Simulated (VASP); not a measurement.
VASP runs on Te (atoms displaced from the space group 152 structure) share one base input (PBE GGA, plane waves, VASP's PBE PAW potentials (set 64)) and change the settings named in each case.

**KPOINTS**
```
Automatic mesh
0
Gamma
5 5 4
0 0 0
```

INCAR:
```
# general
SYSTEM =Te
PREC   =Accurate
ENCUT  =400
LREAL  =.FALSE.
LASPH  =.TRUE.

# electronic loop
EDIFF  =1E-6
NELM   =100
ALGO   =Normal
LMAXMIX=4

# smearing
ISMEAR =0
SIGMA  =0.05

# functional
GGA    =PE

# ions
ISIF   =2

# output
LWAVE  =.FALSE.
LCHARG =.FALSE.
```

**POSCAR**
```
Te
5.9697110
  0.3684501645  -0.6333983337   0.0000000000
  0.3684501645   0.6333983337   0.0000000000
  0.0000000000   0.0000000000   1.0000000000
Te
3
Cart
  0.0969023933   0.1665837618   0.6666670000
  0.5430955425   0.0000000000   0.0000000000
  0.1070148765  -0.1665837618   0.3333330000
```

POTCAR, in this order: Te (PBE.64 set). Program: vasp_std.

| change | E(σ→0) (eV/atom) | pressure (GPa) | largest force (eV/Å) | irreducible k-points |
|---|---|---|---|---|
| base run | -3.1217 | 2.89 | 0.476 | 51 |
| KPOINTS 2×2×2 Monkhorst-Pack mesh | -3.1341 | 2.66 | 0.840 | 4 |
| KPOINTS 3×3×2 Monkhorst-Pack mesh | -3.1731 | 2.21 | 0.746 | 9 |
| KPOINTS 5×5×4 Monkhorst-Pack mesh | [?] | [?] | [?] | 50 |
| KPOINTS 7×7×6 Monkhorst-Pack mesh | [?] | [?] | [?] | 147 |

**Question.** Complete the blanks.

**Answer.** 
- KPOINTS 5×5×4 Monkhorst-Pack mesh, E(σ→0) (eV/atom): -3.1263
- KPOINTS 5×5×4 Monkhorst-Pack mesh, pressure (GPa): 2.82
- KPOINTS 5×5×4 Monkhorst-Pack mesh, largest force (eV/Å): 0.503
- KPOINTS 7×7×6 Monkhorst-Pack mesh, E(σ→0) (eV/atom): -3.1238
- KPOINTS 7×7×6 Monkhorst-Pack mesh, pressure (GPa): 2.85
- KPOINTS 7×7×6 Monkhorst-Pack mesh, largest force (eV/Å): 0.494

Unless said otherwise, spin-orbit coupling is left out, though it shifts the bands of the heavy elements here.

Left out are runs that ran out of time, are held back, or changed the cell or the kind of run, fixed moments of cells without a moment, rows past the twelfth, gaps on odd meshes, pressures of charged cells and columns that move by less than the noise.

The compound is Te in the trig structure. The cell was not relaxed at this level, it is distorted from the ideal structure.
